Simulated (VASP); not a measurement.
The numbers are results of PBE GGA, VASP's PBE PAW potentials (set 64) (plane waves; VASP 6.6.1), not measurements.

The input files of a VASP run:

### POSCAR
```
Ge
1
    0.0000000000     2.8290000000     2.8290000000
    2.8290000000     0.0000000000     2.8290000000
    2.8290000000     2.8290000000     0.0000000000
Ge
2
Direct
  0.0000000000   0.0000000000   0.0000000000
  0.2500000000   0.2500000000   0.2500000000
```

**INCAR**
```
# general
SYSTEM =Ge
PREC   =Normal
ENCUT  =500   # plane-wave cut-off (eV)
LREAL  =.FALSE.
LASPH  =.TRUE.
NBANDS =1174

# electronic loop
EDIFF  =1E-8
NELM   =1
ALGO   =Exact

# smearing
ISMEAR =0   # Gaussian
SIGMA  =0.01   # width (eV)

# functional
GGA    =PE

# output
LWAVE  =.TRUE.
LCHARG =.FALSE.

# other
LOPTICS=.TRUE.
```

KPOINTS:
```
Regular mesh
0
Gamma
  4 4 4
```

POTCAR, in this order: Ge_d_GW (PBE.64 set). Program: vasp_std. Read from the step before: WAVECAR.

The resulting files:

File OSZICAR:
```
       N       E                     dE             d eps       ncg     rms          rms(c)
DIA:   1    -0.873255111475E+01   -0.87326E+01    0.00000E+00     0   0.000E+00
   1 F= -.87325511E+01 E0= -.87325396E+01  d E =-.231211E-04
 imaginary and real dielectric function
```

### OUTCAR
```


 plasma frequency squared (from intraband transitions) (eV^2)
  --------------------------------------------------------------------------------------
       0.000       0.000      -0.000
       0.000       0.000      -0.000
      -0.000      -0.000       0.000

 plasma frequency squared (from interband transitions, int dw w eps(2)(w)) (eV^2)
  --------------------------------------------------------------------------------------
     653.362       0.000      -0.000       0.000       0.000       0.000
      -0.000      -0.000     653.362       0.000      -0.000      -0.000
       0.000      -0.000      -0.000       0.000     653.362       0.000
```
(Selected blocks of OUTCAR.)

**OUTCAR**
```
 val. band max:        2.9671421982   @ k =   0.0000   0.0000   0.0000

 cond. band min:       2.9991457104   @ k =   0.0000   0.0000   0.0000



 k-point     1 :       0.0000    0.0000    0.0000
  band No.  band energies     occupation
      1     -21.8791      2.00000
      2     -21.8791      2.00000
      3     -21.8791      2.00000
      4     -21.8427      2.00000
      5     -21.8427      2.00000
      6     -21.6325      2.00000
      7     -21.6325      2.00000
      8     -21.6325      2.00000
      9     -21.6205      2.00000
     10     -21.6205      2.00000
     11      -9.8108      2.00000
     12       2.9671      1.98665
     13       2.9671      1.98665
     14       2.9671      1.98661
     15       2.9991      0.04010
     16       5.5049      0.00000
     17       5.5049      0.00000
     18       5.5049      0.00000
     19       9.4117      0.00000
     20      12.4274      0.00000
     21      12.4274      0.00000
     22      13.7468      0.00000
     23      13.7468      0.00000
     24      13.7468      0.00000
     25      16.8279      0.00000
     26      28.1052      0.00000
     27      28.1052      0.00000
     28      28.1052      0.00000
     29      29.0926      0.00000
     30      29.0927      0.00000
     31      29.0927      0.00000
     32      29.1085      0.00000
     33      29.1085      0.00000
     34      29.1085      0.00000
     35      30.1711      0.00000
     36      30.1711      0.00000
     37      37.4546      0.00000
     38      41.9801      0.00000
     39      41.9801      0.00000
     40      41.9801      0.00000
     41      42.2255      0.00000
     42      42.7246      0.00000
     43      42.7246      0.00000
     44      42.7246      0.00000
     45      43.1783      0.00000
     46      43.1783      0.00000
     47      43.1783      0.00000
     48      43.6976      0.00000
     49      43.6977      0.00000
     50      43.6977      0.00000
     51      43.9621      0.00000
     52      43.9621      0.00000
...
```

This step diagonalises the Hamiltonian once, starting from the orbitals of the step before, to get many empty bands. It does not iterate the density to self-consistency, so its total energy is only as good as the density it starts from.

The compound is Ge in the diamond structure. The cell was not relaxed at this level. The k-mesh is coarse (spacing up to 0.48 per Å, 2π included), so the numbers may not be converged in it.
